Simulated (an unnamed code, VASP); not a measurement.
## SiCl (Cl-SiSi-Cl chair, 1 layer): VASP beside the unnamed code

Wanted: the spread between two codes on one cell, functional and k mesh. Of the first pair: The structure shown is the start of the unnamed-code relaxation below; VASP solves that cell, so the two are compared at the walk's first step.

Program: the unnamed code. Level of theory: plane waves, with VASP 6.6.1 beside it; PBE. Results are calculated unless marked as measured.

## 1. The starting structure

The cell holds 4 atoms: 2 Cl and 2 Si. Its edges and angles: a = 3.663 Å, b = 3.663 Å, c = 21.000 Å, α = 90.0°, β = 90.0°, γ = 120.0°. Vacuum lies along c.

Structure file:

```cif
data_structure
_symmetry_space_group_name_H-M 'P 1'
_symmetry_Int_Tables_number 1
_cell_length_a 3.6630
_cell_length_b 3.6630
_cell_length_c 21.0000
_cell_angle_alpha 90.000
_cell_angle_beta 90.000
_cell_angle_gamma 120.000
_cell_volume 244.02
loop_
_atom_site_label
_atom_site_type_symbol
_atom_site_fract_x
_atom_site_fract_y
_atom_site_fract_z
_atom_site_occupancy
Cl1 Cl 0.66667 0.33333 0.38095 1
Cl2 Cl 0.33333 0.66667 0.61905 1
Si3 Si 0.66667 0.33333 0.48238 1
Si4 Si 0.33333 0.66667 0.51762 1
```

## 2. The unnamed code: relaxation, PBE

The unnamed code runs on its default PAW (the set named soft_2) files.

The two programs are compared at the cell with which this relaxation starts, whose forces are those of its first step.

input.yaml reads:

```yaml
crystal:
  lattice:
    - [3.663, 0.0, 0.0]
    - [-1.8315, 3.1722510541, 0.0]
    - [0.0, 0.0, 21.0]
  atoms:
    - { symbol: Cl, position: [0.6666666667, 0.3333333333, 0.380952381] }
    - { symbol: Si, position: [0.6666666667, 0.3333333333, 0.4823809524] }
    - { symbol: Si, position: [0.3333333333, 0.6666666667, 0.5176190476] }
    - { symbol: Cl, position: [0.3333333333, 0.6666666667, 0.619047619] }
kpoints:
  mp_grid: { grid: [12, 12, 1] }
hamiltonian:
  xc: pbe
scf:
  occupations: { method: fermi_dirac, width: 0.05 }
  convergence: { dr2_threshold: 1.0e-08 }
efield:
  axis: 3
  dipole_correction: true
  ramp_position: 0.97
  ramp_width: 0.04
relax:
  f_tol: 0.01
  cell: { fix: [c, alpha, beta] }
output:
  write_potential: true
  write_density: true
  volumetric_format: npy
```

On the command line:

```
> dft run input.yaml --threads 4 --pin off --max-ram 8192MiB --backend cpu --events-out ev --progress --plain --runs-dir out
```

Numbers of over 12 decimals in the logs are rounded to 6 here.

The log of the run:

```text
Warning: relax.cell: scf.convergence.dr2_threshold = 1e-8 eV is looser than the 4e-10 eV advised for a relaxation that steers and ends on the stress (1e-10 eV for each atom of the cell: 4). What an SCF threshold leaves in a stress goes as its square root, and in the free energy as the threshold itself, and one threshold admits the most on a small cell: [figures from the program's tests cut] Set scf.convergence.dr2_threshold to 4e-10 eV or tighter. The threshold is an SCF's pass mark: one that does not reach it within its budget of iterations ends unconverged, or closes short of it on a stop that the run arms, and scf.convergence.dr2_threshold's page says what that costs each kind of run
Engine: dft, x86_64-unknown-linux-gnu
Pseudopotentials: kind: paw
Pseudopotential: Cl, paw, valence charge 7, recommended cutoff 420 eV (normal), Cl.paw
Pseudopotential: Si, paw, valence charge 4, recommended cutoff 420 eV (normal), Si.paw
Functional definition: PBE
  parameter kappa = 0.804
  parameter beta = 0.066725
  exchange = pbe_x(kappa = kappa, mu = beta*pi^2/3)
  correlation = pbe_c(beta = beta)
Crystal: 4 atoms, lattice volume = 244.019 Å³
Basis set: ecut = 420 eV, 4727 PW (Γ), exchange–correlation on 50×50×288 points (8 copies of the dense FFT grid, shifted against one another)
Bands: 15, of which v1, the nominal top of the filled ones, is band 11 counted from 1 (10 counted from 0)
Symmetry: 6 space group operations
k-points: 19 of 144 (time reversal used)
Non-local potential: Cl, projectors of the file, l = 0: 2, l = 1: 2, l = 2: 2
Non-local potential: Si, projectors of the file, l = 0: 2, l = 1: 2, l = 2: 2
PAW form: soft (Blöchl's): semilocal exchange-correlation on the pseudo side does not see the compensation charge
PAW one-centre angular grid: Cl, 110 points (default); XC on 64 Gauss nodes
PAW one-centre angular grid: Si, 110 points (default); XC on 64 Gauss nodes
Initial density: superposition of atomic densities (neutral atoms: chi_scale 0, normalization atom), corrected by the library's trained network
Initial wavefunctions: pseudopotential atomic-orbital guess
Functional: x = pbe(κ = 0.804, μ = 0.219515), c = pbe(β = 0.066725)
SCF iter   1: F=—  HF=-3432.861716 eV  |F-HF|=—  |Δ(HF+E_count)|=         —  Δρ=1.44e-3  dr2=7.06e-3  ethr=1.77e-3  p=-0.000 e·Å  D=-9.13e-5 V/Å  ΔV_dip=0.00 eV  dr2_dipole=4.53e-8  V_vac-E_F(+/−)=5.39/5.39 eV  ⟨swp⟩=9.8  Hψ=2379  notcnv=0
efield: sawtooth ramp at fractional position 0.9700 (set: `efield.ramp_position`, or a place that a band, a saddle search or an elastic batch's reference lends), width 0.0400; the density the first Hamiltonian is built on has a dipole p = -0.000 e·Å; the dipole correction subtracts the counter field D = -9.13e-5 V/Å, which shifts the + side's vacuum level by +0.00 eV against the − side's; the planar-averaged density in the ramp window peaks in size at 5.2e-6 e/Å³
preconditioner: auto → none  [insulator: Δε(μ)=0.991 eV  Ē_g=10.052 eV  σ=0.050 eV  W_gap=1.00  n_scr=12 (ndim 8)  ℏωp=11.1 eV  f_vac=0.601  D(μ)=0.00/eV (n_scr^D=0)  ε∞_Penn≈2.2]
SCF iter   2: F=—  HF=-3432.860356 eV  |F-HF|=—  |Δ(HF+E_count)|=   1.36e-3  Δρ=6.25e-4  dr2=1.21e-3  ethr=3.21e-5  p=0.000 e·Å  D=3.83e-5 V/Å  ΔV_dip=-0.00 eV  dr2_dipole=1.10e-7  V_vac-E_F(+/−)=5.26/5.26 eV  ⟨swp⟩=2.5  Hψ=678  notcnv=0
SCF iter   3: F=—  HF=-3432.860582 eV  |F-HF|=—  |Δ(HF+E_count)|=   2.27e-4  Δρ=3.45e-4  dr2=8.09e-4  ethr=5.50e-6  p=-0.000 e·Å  D=-1.69e-4 V/Å  ΔV_dip=0.00 eV  dr2_dipole=7.86e-7  V_vac-E_F(+/−)=5.30/5.30 eV  ⟨swp⟩=2.1  Hψ=444  notcnv=0
SCF iter   4: F=—  HF=-3432.860517 eV  |F-HF|=—  |Δ(HF+E_count)|=   6.53e-5  Δρ=1.31e-4  dr2=5.25e-5  ethr=3.68e-6  p=0.000 e·Å  D=1.69e-4 V/Å  ΔV_dip=-0.00 eV  dr2_dipole=9.64e-7  V_vac-E_F(+/−)=5.26/5.26 eV  ⟨swp⟩=2.1  Hψ=409  notcnv=0
SCF iter   5: F=—  HF=-3432.860542 eV  |F-HF|=—  |Δ(HF+E_count)|=   2.49e-5  Δρ=5.06e-5  dr2=1.93e-5  ethr=2.39e-7  p=-0.001 e·Å  D=-4.39e-4 V/Å  ΔV_dip=0.01 eV  dr2_dipole=6.07e-6  V_vac-E_F(+/−)=5.27/5.26 eV  ⟨swp⟩=2.0  Hψ=446  notcnv=0
SCF iter   6: F=—  HF=-3432.860545 eV  |F-HF|=—  |Δ(HF+E_count)|=   2.96e-6  Δρ=3.28e-5  dr2=1.05e-5  ethr=8.75e-8  p=0.000 e·Å  D=3.30e-4 V/Å  ΔV_dip=-0.01 eV  dr2_dipole=3.42e-6  V_vac-E_F(+/−)=5.26/5.27 eV  ⟨swp⟩=1.9  Hψ=365  notcnv=0
SCF iter   7: F=—  HF=-3432.860548 eV  |F-HF|=—  |Δ(HF+E_count)|=   2.80e-6  Δρ=1.59e-5  dr2=2.17e-6  ethr=4.78e-8  p=0.000 e·Å  D=1.47e-4 V/Å  ΔV_dip=-0.00 eV  dr2_dipole=6.82e-7  V_vac-E_F(+/−)=5.26/5.27 eV  ⟨swp⟩=1.1  Hψ=287  notcnv=0
[...]
Crystal: 4 atoms, lattice volume = 282.777 Å³
iter 1 solved again at ethr=7.55e-8 eV; its pass at ethr=3.10e-3 eV (dr2=1.66e-5 eV) is discarded
SCF iter   1: F=—  HF=-3433.314140 eV  |F-HF|=—  |Δ(HF+E_count)|=         —  Δρ=4.19e-5  dr2=1.81e-5  ethr=7.55e-8  p=-0.000 e·Å  D=-5.02e-6 V/Å  ΔV_dip=0.00 eV  dr2_dipole=8.97e-10  V_vac-E_F(+/−)=5.20/5.20 eV  ⟨swp⟩=2.8  Hψ=2147  notcnv=0
[...]
Basis set: ecut = 420 eV, 5591 PW (Γ), exchange–correlation on 54×54×288 points (8 copies of the dense FFT grid, shifted against one another)
Initial wavefunctions: pseudopotential atomic-orbital guess (no wavefunctions were taken with the density)
iter 1 solved again at ethr=1.04e-6 eV; its pass at ethr=3.10e-3 eV (dr2=2.29e-4 eV) is discarded
SCF iter   1: F=—  HF=-3433.317401 eV  |F-HF|=—  |Δ(HF+E_count)|=         —  Δρ=9.45e-5  dr2=2.64e-6  ethr=1.04e-6  p=-0.000 e·Å  D=-6.47e-6 V/Å  ΔV_dip=0.00 eV  dr2_dipole=1.44e-9  V_vac-E_F(+/−)=5.20/5.20 eV  ⟨swp⟩=3.2  Hψ=3081  notcnv=0
efield: sawtooth ramp at fractional position 0.9700 (set: `efield.ramp_position`, or a place that a band, a saddle search or an elastic batch's reference lends), width 0.0400; the density the first Hamiltonian is built on has a dipole p = -0.000 e·Å; the dipole correction subtracts the counter field D = -6.47e-6 V/Å, which shifts the + side's vacuum level by +0.00 eV against the − side's; the planar-averaged density in the ramp window peaks in size at 4.7e-7 e/Å³
preconditioner: auto → none  [insulator: Δε(μ)=1.275 eV  Ē_g=10.037 eV  σ=0.050 eV  W_gap=1.00  n_scr=10 (ndim 8)  ℏωp=10.4 eV  f_vac=0.612  D(μ)=0.00/eV (n_scr^D=0)  ε∞_Penn≈2.1]
SCF iter   2: F=—  HF=-3433.317534 eV  |F-HF|=—  |Δ(HF+E_count)|=   1.33e-4  Δρ=4.79e-5  dr2=7.75e-7  ethr=1.20e-8  p=0.000 e·Å  D=1.50e-5 V/Å  ΔV_dip=-0.00 eV  dr2_dipole=5.52e-9  V_vac-E_F(+/−)=5.20/5.20 eV  ⟨swp⟩=2.2  Hψ=500  notcnv=0
SCF iter   3: F=—  HF=-3433.317597 eV  |F-HF|=—  |Δ(HF+E_count)|=   6.30e-5  Δρ=1.43e-5  dr2=1.85e-6  ethr=3.52e-9  p=-0.000 e·Å  D=-7.88e-5 V/Å  ΔV_dip=0.00 eV  dr2_dipole=1.74e-7  V_vac-E_F(+/−)=5.20/5.20 eV  ⟨swp⟩=2.6  Hψ=577  notcnv=0  recentre
SCF iter   4: F=—  HF=-3433.317599 eV  |F-HF|=—  |Δ(HF+E_count)|=   2.54e-6  Δρ=2.88e-6  dr2=8.56e-8  ethr=3.52e-9  p=0.000 e·Å  D=3.06e-5 V/Å  ΔV_dip=-0.00 eV  dr2_dipole=2.46e-8  V_vac-E_F(+/−)=5.20/5.20 eV  ⟨swp⟩=2.2  Hψ=425  notcnv=0
SCF iter   5: F=-3433.317599 eV  HF=-3433.317599 eV  |F-HF|=1.12e-8  |Δ(HF+E_count)|=   5.62e-8  Δρ=1.59e-6  dr2=3.29e-9  ethr=4.55e-11  p=-0.000 e·Å  D=-1.90e-6 V/Å  ΔV_dip=0.00 eV  dr2_dipole=1.96e-10  V_vac-E_F(+/−)=5.20/5.20 eV  ⟨swp⟩=9.5  Hψ=2336  notcnv=0
SCF 7 converged in 5 iterations: F = -3433.317599 eV  dr2 = 3.29e-9
relax step   7: F+E_penalty+E_count = -3433.31759930 eV  Δ(F+E_penalty+E_count) = -3.478e-3 eV  max|allowed force component| = 1.156e-3 eV/Å  Δτ_max = 0.0000 Å  P = +0.016 GPa  Ω = 282.777 Å³  fix = [c, alpha, beta]  reactions: c -0.001 GPa  stress off target by 2.43e-2 GPa on what of the cell is left free  SCF on the basis re-selected at this cell (its energy is not comparable with the rows above)  (5 SCF iters)
basis re-selected at this cell: Δ(F+E_penalty+E_count) = -3.478e-3 eV, ΔP = +0.018 GPa vs the last step (what re-selecting the basis moved, of the pressure what is left beyond the Pulay correction that the steps carried, after the strain that the cell walked since its last selection, with what the two solves' SCF thresholds leave and, on support functions, any second-order correction that the steps lacked; it is no measure of the basis error at this ecutwfc). The dense FFT grid was sized anew with the basis: this SCF ran on 27×27×144 points, the steps before it on 25×25×144, so part of this shift can come from that change (see relax.cell in the input reference). [rest of the remark cut]
SCF converged after 5 iterations
Free energy (F): -3433.317599 eV
Harris-Foulkes:  -3433.317599 eV  (|F-HF|=1.12e-8)
Internal energy: -3433.317599 eV  (E = F + TS)
E sigma→0 (E₀):  -3433.317599 eV
Entropy (-TS):   -0.000000 eV (-0.000 meV/atom)
Fermi energy:    -2.008866 eV
Dipole field:    D = 0.000014 V/Å  (p = 0.000022 e·Å, saw-weighted, corrected)
Work function:   Φ+ = 5.2021 eV   Φ− = 5.2024 eV
Levels:          The Fermi level and band energies are counted from a zero that moves with the ramp; work functions are not
--- Per-component energies (eV) ---
  E_band       = -192.569843
  E_kinetic    = 402.123103
  E_local      = -5690.496240  (includes V_loc(G=0)·N_el)
  E_nonlocal   = 108.056621
  E_hartree    = 2661.056801
  E_xc         = -323.577634
  E_vxc        = -336.037458  (∫ρ·V_xc dr)
  E_paw        = -2343.766553  (= ΣΔE_a)
  E_vpaw       = 1.670289  (= ΣTr[D̂ρ^β])
  E_aug_tail   = 0.000191  (compensation charges beyond the density's cutoff)
  E_efield     = 0.000000  (sawtooth field / dipole correction)
  E_vefield    = -0.000064  (∫n·V_field dr)
  E_ewald      = 1753.286112
  E_smearing   = -0.000000  (= −TS)
  E_closure    = -0.000000  (closes the sum)
  Σ components = -3433.317599   (vs F -3433.317599, Δ=0.00e0)
--- Forces (eV/Å), atoms counted from 1 ---
  atom   1  Cl    -0.00000000     0.00000000     0.00038716
  atom   2  Si    -0.00000000     0.00000000     0.00112038
  atom   3  Si     0.00000000     0.00000000    -0.00115865
  atom   4  Cl    -0.00000000    -0.00000000    -0.00036051
  max |Σ_I F_I| component: 1.16e-5 eV/Å
--- Stress (GPa, compression-positive) ---
        0.024316       0.000000      -0.000000
        0.000000       0.024316       0.000000
       -0.000000       0.000000      -0.001480
  P = ⅓ Tr σ = 0.0157 GPa (0.157 kbar)
--- Band table (eV; the first three rows and the last of 19) ---
  k-point 0: bands = [... 7 lower, -5.0662, -5.0662, -2.6716, -2.6716, -1.3970, 0.4922, 0.8301, 0.8301]
  k-point 1: bands = [... 7 lower, -5.1358, -5.0809, -3.1540, -2.7734, -1.0773, 0.5734, 0.9772, 1.0931]
  k-point 2: bands = [... 7 lower, -5.3135, -5.1239, -3.9119, -2.9996, -0.7227, 0.3416, 1.7792, 1.8725]
  k-point 18: bands = [... 7 lower, -5.9309, -5.3461, -5.3461, -4.5819, 1.3379, 1.3379, 2.3432, 3.5198]
--- Relaxed structure (6 steps of the walk, 6 accepted, 1 SCFs on fresh bases) ---
  F+E_penalty+E_count = -3433.31759930 eV   max|allowed force component| = 1.156e-3 eV/Å   (the final SCF, on the basis selected at the relaxed cell)
  cell:  # Å, volume = 282.7770 Å³
    - [3.943184, 0.0, 0]
    - [-1.971592, 3.414898, 0]
    - [0, 0, 21.0]
  atoms:
    - { symbol: Cl, position: [0.666667, 0.333333, 0.383728] }
    - { symbol: Si, position: [0.666667, 0.333333, 0.482786] }
    - { symbol: Si, position: [0.333333, 0.666667, 0.517214] }
    - { symbol: Cl, position: [0.333333, 0.666667, 0.616272] }
```

Run time: 7 s. Hardware: 4 threads of Intel Xeon Platinum 8559C (Emerald Rapids), shared host; peak memory 0.58 GiB.

## 3. VASP: single point, PBE, start cell, pair 1

The same cell, functional, mesh and smearing now go to VASP, with its own data sets.

Lines of VASP's logs that name or quote its potential files are left out.

INCAR reads:

```
SYSTEM = SiCl
PREC = Accurate
ENCUT = 400
EDIFF = 1E-06
NELM = 120
ISMEAR = -1
SIGMA = 0.05
LREAL = .FALSE.
ALGO = Normal
GGA = PE
NBANDS = 17
LORBIT = 11
LWAVE = .FALSE.
LCHARG = .FALSE.
ISIF = 2
LDIPOL = .TRUE.
IDIPOL = 3
DIPOL = 0.5 0.5 0.5
LVHAR = .TRUE.
LASPH = .TRUE.
GGA_COMPAT = .FALSE.
EFERMI = MIDGAP
NELMDL = -8
```

POSCAR reads:

```
SiCl
1.0
    3.6630000000      0.0000000000      0.0000000000
   -1.8315000000      3.1722510000      0.0000000000
    0.0000000000      0.0000000000     21.0000000000
Cl Si
2 2
Direct
    0.6666666667      0.3333333333      0.3809523810
    0.3333333333      0.6666666667      0.6190476190
    0.6666666667      0.3333333333      0.4823809524
    0.3333333333      0.6666666667      0.5176190476
```

KPOINTS reads:

```
Automatic mesh
0
Gamma
12 12 1
0 0 0
```

Potentials, in the order of the species: Cl and Si (PBE family, release 64).

On the command line:

```
> mpirun -np 1 vasp_std
```

The log of the run:

```text
[banner, memory and clock lines left out]
running    1 mpi-ranks, on    1 nodes
 distrk:  each k-point on    1 cores,    1 groups
 distr:  one band on    1 cores,    1 groups

 POSCAR found type information on POSCAR ClSi
 POSCAR found :  2 types and       4 ions
 LDA part: xc-table for (Slater+PW92), standard interpolation
 POSCAR, INCAR and KPOINTS ok, starting setup
 FFT: planning ... GRIDC
 FFT: planning ... GRID_SOFT
 FFT: planning ... GRID
 WAVECAR not read
 entering main loop
       N       E                     dE             d eps       ncg     rms          rms(c)
DAV:   1     0.153831487385E+03    0.15383E+03   -0.69667E+03   646   0.786E+02
DAV:   2     0.411711570882E+01   -0.14971E+03   -0.14521E+03   919   0.168E+02
DAV:   3    -0.166389658773E+02   -0.20756E+02   -0.20626E+02   747   0.738E+01
DAV:   4    -0.171231322977E+02   -0.48417E+00   -0.48333E+00   938   0.139E+01
DAV:   5    -0.171337641721E+02   -0.10632E-01   -0.10630E-01   892   0.209E+00
DAV:   6    -0.171342757955E+02   -0.51162E-03   -0.51161E-03  1059   0.429E-01
DAV:   7    -0.171342871423E+02   -0.11347E-04   -0.11347E-04   932   0.472E-02
DAV:   8    -0.171342873865E+02   -0.24418E-06   -0.24366E-06   964   0.631E-03    0.983E+00
DAV:   9    -0.168636402731E+02    0.27065E+00   -0.25351E-01   871   0.257E+00    0.601E+00
DAV:  10    -0.167724260937E+02    0.91214E-01   -0.32326E-01   906   0.323E+00    0.739E-01
DAV:  11    -0.167720410094E+02    0.38508E-03   -0.40280E-02   830   0.122E+00    0.566E-01
DAV:  12    -0.167721825184E+02   -0.14151E-03   -0.13393E-03  1058   0.240E-01    0.349E-01
DAV:  13    -0.167721886930E+02   -0.61747E-05   -0.49138E-04   816   0.144E-01    0.259E-01
DAV:  14    -0.167723378037E+02   -0.14911E-03   -0.57604E-04   861   0.134E-01    0.758E-02
DAV:  15    -0.167723928685E+02   -0.55065E-04   -0.28207E-05   809   0.396E-02    0.303E-02
DAV:  16    -0.167726080919E+02   -0.21522E-03   -0.49696E-05   769   0.449E-02    0.305E-02
DAV:  17    -0.167726755515E+02   -0.67460E-04   -0.97788E-06   881   0.170E-02    0.119E-02
DAV:  18    -0.167728129024E+02   -0.13735E-03   -0.30123E-05   774   0.219E-02    0.122E-02
DAV:  19    -0.167728260118E+02   -0.13109E-04   -0.16394E-06   806   0.786E-03    0.218E-03
DAV:  20    -0.167728592462E+02   -0.33234E-04   -0.29110E-06   813   0.840E-03    0.744E-03
DAV:  21    -0.167728592004E+02    0.45716E-07   -0.33070E-07   801   0.345E-03
   1 F= -.16772859E+02 E0= -.16772858E+02  d E =-.165396E-05
```

[end of part 1 of 2]

[Lines on the potential files, build, host, timing and source positions are cut from VASP's logs without a mark.]

[Logs are printed without paths, hosts, clocks, repeated set-up lines and the standing remarks that a program may print on its own settings, such as how far it seeks lower states.]

[Hosts, paths, dates, database ids (printed as entryN), source tags and the programs' standing remarks are cut or masked in the printed files.]

[VASP runs that did not converge can be left out without a line of their own.]
